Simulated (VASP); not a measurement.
Input of a VASP 6.6.1 run:

The input INCAR:

```
PREC = Accurate
ENCUT = 520
EDIFF = 1E-6
ISMEAR = 0
SIGMA = 0.1
LREAL = False
LASPH = True
NELM = 100
ALGO = Normal
ISIF = 2
LWAVE = False
LCHARG = True
GGA = PE
LELF = True
LVHAR = True
NBANDS = 47
```

KPOINTS

```
Automatic mesh
0
Gamma
  4 4 4
```

POSCAR

```
Sc6Pd
1.0
    4.9070449900      0.0000000000      0.0000000000
    0.0000000000      4.9070449900      0.0000000000
    0.0000000000      0.0000000000      4.9070449900
Sc Pd
6 1
Direct
    0.1994443700      0.5000000000      0.5000000000
    0.5000000000      0.5000000000      0.8005556300
    0.5000000000      0.5000000000      0.1994443700
    0.5000000000      0.1994443700      0.5000000000
    0.5000000000      0.8005556300      0.5000000000
    0.8005556300      0.5000000000      0.5000000000
    0.0000000000      0.0000000000      0.0000000000
```

Potentials or basis: VASP PAW PBE potentials, release 64 (Sc_sv, Pd).

Launch:

```bash
$ cat potpaw_PBE.64/Sc_sv/POTCAR potpaw_PBE.64/Pd/POTCAR > POTCAR
$ mpirun -np 1 vasp_std > vasp.out
```

(1) Predict the band gap on the k mesh.

(2) Predict the pressure.

(3) What does it give for the largest force?

Answers

(1) none (metal or under the smearing width).

(2) 61.5 GPa.

(3) 7.897 eV/Å.

Caveat: the pressure on the cell as given is tens of GPa; forces of over 1 eV/Å show positions far from the minimum, so gaps and moduli don't describe the material at rest.

Cost: the PBE single point behind this (7 atoms in its input) took 78 s on one MPI rank of Intel Xeon Platinum 8559C (Emerald Rapids). The host was shared, so the time is rough.
